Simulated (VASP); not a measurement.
# TlGa (P-6m2) in VASP: band structure with revPBE+D4

Aim: the band structure of TlGa with revPBE+D4.

Everything below comes from runs of VASP 6.6.1. Logs are shortened: lines on timing, memory, paths and dates and some standing lists are left out, and cuts for length are marked.

## Step 1: The undisturbed crystal

The structure is hexagonal, space group P-6m2 (No. 187). Conventional cell: a = 3.652 Å, b = 3.652 Å, c = 5.868 Å, α = 90.00°, β = 90.00°, γ = 120.00°. Tl (site symmetry -6m2) is surrounded by 6 Ga at 3.61 Å and 6 Tl at 3.65 Å. Ga (site symmetry -6m2) is surrounded by 6 Tl at 3.61 Å and 6 Ga at 3.65 Å.

The cell was built by a generator and needn't be a form met in nature.

## Step 2: Band structure, revPBE+D4 (atoms moved at random, drawn with an rms of 0.15 Å)

File run.py:

```python
from ase.calculators.vasp import Vasp
from ase.dft.bandgap import bandgap
from ase.io import read

atoms = read('TlGa.cif')
calc = Vasp(
    directory='calc',
    xc='revpbe',
    pp='PBE',
    setups={'base': 'minimal', 'Tl': '_d', 'Ga': '_h'},
    prec='Accurate',
    encut=900,
    ediff=1e-06,
    ismear=0,
    sigma=0.05,
    lreal=False,
    lasph=True,
    nelm=100,
    algo='Normal',
    isif=2,
    lwave=False,
    lcharg=True,
    ivdw=13,
    kpts=[4, 4, 2],
    gamma=True,
)
atoms.calc = calc

print('energy (eV):', atoms.get_potential_energy())
print('free energy (eV):', atoms.get_potential_energy(force_consistent=True))
efermi = calc.get_fermi_level()
print('Fermi level (eV):', efermi)
path = atoms.cell.bandpath(npoints=60, eps=1e-4)
print('path:', path.path)
calc.set(kpts=path.kpts, reciprocal=True, icharg=11, isym=0, lcharg=False)
calc.calculate(atoms)
print('gap on the path (eV):', bandgap(calc, efermi=efermi)[0])
print('direct gap on the path (eV):', bandgap(calc, efermi=efermi, direct=True)[0])
```

File TlGa.cif:

```cif
data_TlGa
_cell_length_a 3.65213896
_cell_length_b 3.65213896
_cell_length_c 5.86829374
_cell_angle_alpha 90.00000000
_cell_angle_beta 90.00000000
_cell_angle_gamma 119.99999998
_space_group_name_H-M_alt 'P1'
_space_group_name_Hall 'P 1'
_space_group_IT_number 1
loop_
_space_group_symop_operation_xyz
'x,y,z'
loop_
_atom_site_label
_atom_site_type_symbol
_atom_site_symmetry_multiplicity
_atom_site_Wyckoff_symbol
_atom_site_fract_x
_atom_site_fract_y
_atom_site_fract_z
_atom_site_occupancy
Tl1 Tl 1 a 0.3565020000 0.7432400000 0.4843990000 1
Ga1 Ga 1 a 0.0521600000 0.0471140000 0.0189640000 1
```

Potentials or basis: VASP PAW PBE potentials, release 64 (Tl_d, Ga_h).

Started as:

```sh
$ python run.py
```

What it wrote:

```text
energy (eV): -5.09439697
free energy (eV): -5.09632204
Fermi level (eV): 3.78495571
path: GMKGALHA,LM,KH
gap on the path (eV): 0.0
direct gap on the path (eV): 0.0
```

OUTCAR:

```text
ENCUT = 900.000000
   EDIFF = 1.00e-06
   GGA = RE
   PREC = Accurate
   ICHARG = 11
   ISIF = 2
   ISMEAR = 0
   ISYM = 0
   NELM = 100
   IVDW = 13
   LASPH = .TRUE.
   LREAL = .FALSE.

 ion  position               nearest neighbor table
   1  0.357  0.743  0.484-
   2  0.052  0.047  0.019-

IMPORTANT INFORMATION: All symmetrisations will be switched off!
NOSYMM: (Re-)initialisation of all symmetry stuff for point group C_1.

----------------------------------------------------------------------------------------

                                     Primitive cell

  volume of cell :      67.7855

  direct lattice vectors                    reciprocal lattice vectors
     3.652138960  0.000000000  0.000000000     0.273812144  0.158085515  0.000000000
    -1.826069479  3.162845118  0.000000000     0.000000000  0.316171030  0.000000000
     0.000000000  0.000000000  5.868293740     0.000000000  0.000000000  0.170407284

  length of vectors
     3.652138960  3.652138960  5.868293740     0.316171030  0.316171030  0.170407284

  position of ions in fractional coordinates (direct lattice)
     0.356502000  0.743240000  0.484399000
     0.052160000  0.047114000  0.018964000

  ion indices of the primitive-cell ions
   primitive index   ion index
                 1           1
                 2           2

----------------------------------------------------------------------------------------

 KPOINTS: KPOINTS created by Atomic Simulation Env

Read explicit list of k-points.

 Found     60 k-points:

 Following reciprocal coordinates:
            Coordinates               Weight
[... 70 lines left out ...]
   AEXX    =    0.0000 exact exchange contribution
   IVDW    =    13    specifies the selected vdW correction
   LEPSILON=     F    determine dielectric tensor
   LRPA    =     F    only Hartree local field effects (RPA)
 non-spin polarized calculation
 Gauss-broadening in eV      SIGMA  =   0.05
  energy-cutoff  :      900.00
  volume of cell :       67.79
 maximum number of plane-waves:      4187
 NGX is ok and might be reduce to    36

 number of electron      26.0000000 magnetization

 Free energy of the ion-electron system (eV)
  ---------------------------------------------------
  ext. energy  EPLUGINS =         0.00000000
  ---------------------------------------------------
  free energy    TOTEN  =        -4.93305603 eV

  energy without entropy =       -4.93197936  energy(sigma->0) =       -4.93251770

 E-fermi :   3.6414     XC(G=0):  -8.7327

 val. band max:        3.6245113200   @ k =   0.5000   0.0000   0.2000
 cond. band min:       3.6794811259   @ k =   0.3750   0.0000   0.5000
 fundamental gap:      0.0549698059
 Fermi energy:         3.6414134210

 k-point     1 :       0.0000    0.0000    0.0000
  band No.  band energies     occupation
      1     -11.1232      2.00000
      2     -11.1156      2.00000
      3     -11.1123      2.00000
      4     -11.0974      2.00000
      5     -11.0871      2.00000
      6      -7.7087      2.00000
[... 457 lines left out ...]
      4     -11.0972      2.00000
      5     -11.0872      2.00000
      6      -7.7013      2.00000
[... 9 lines left out ...]
     16       9.8148      0.00000
     17      11.7064      0.00000

 [... further k-points ...]

------------------------ aborting loop because EDIFF is reached ----------------------------------------

  DFT-D4 for vdW energy calculation

  Edisp (eV):   -1.09193

  FORCE on cell =-STRESS in cart. coord.  units (eV):
  Direction    XX          YY          ZZ          XY          YZ          ZX
  --------------------------------------------------------------------------------------
  -------------------------------------------------------------------------------------
  Total      -2.57118    -6.35826    -3.69476     5.31664     0.01409     0.17584
  in kB     -60.77238  -150.28365   -87.32930   125.66398     0.33302     4.15611
  external pressure =      -99.46 kB  Pullay stress =        0.00 kB

 VOLUME and BASIS-vectors are now :
 -----------------------------------------------------------------------------
  energy-cutoff  :      900.00
  volume of cell :       67.79
      direct lattice vectors                 reciprocal lattice vectors
     3.652138960  0.000000000  0.000000000     0.273812144  0.158085515  0.000000000
    -1.826069479  3.162845118  0.000000000     0.000000000  0.316171030  0.000000000
     0.000000000  0.000000000  5.868293740     0.000000000  0.000000000  0.170407284

 POSITION                                       TOTAL-FORCE (eV/Angst)
 -----------------------------------------------------------------------------------
     -0.05521      2.35075      2.84260         0.161553     -0.002349      0.357038
      0.10446      0.14901      0.11129        -0.161553      0.002349     -0.357038
 -----------------------------------------------------------------------------------
    total drift:                                0.007792      0.008110      0.001609

  FREE ENERGIE OF THE ION-ELECTRON SYSTEM (eV)
  ---------------------------------------------------
  free  energy   TOTEN  =        -6.0249870889 eV

  energy  without entropy=       -6.0239104238  energy(sigma->0) =       -6.02444876
```

INCAR:

```text
ENCUT = 900.000000
SIGMA = 0.050000
EDIFF = 1.00e-06
ALGO = Normal
GGA = RE
PREC = Accurate
ICHARG = 11
ISIF = 2
ISMEAR = 0
ISYM = 0
NELM = 100
IVDW = 13
LASPH = .TRUE.
LCHARG = .FALSE.
LWAVE = .FALSE.
LREAL = .FALSE.
```

Run time: 1.9 min. Hardware: 1 thread of Intel Xeon Platinum 8259CL at 2.50GHz (Skylake/Cascade Lake), shared host; peak memory 0.37 GiB.

The run converged, but some of its settings lie outside the range that counts as converged (typed here: k = 4 × 4 × 2), so its numbers aren't taken as properties of the crystal.

Results:

* Band gap along the path: none (metal or under the smearing width)
* Dispersion energy per atom: -0.546 eV

Caveat: the k mesh is coarse (spacing up to 0.54 Å⁻¹), so the values aren't converged; the log is that of the step along the path at fixed density, whose energy, stress, charges and moments have no meaning; the PAW data sets were made with another functional, which shifts forces and pressure a little; spin-orbit coupling is left out, which moves the levels of the heavy elements; pairwise dispersion overbinds metals, which lowers pressure and volume.
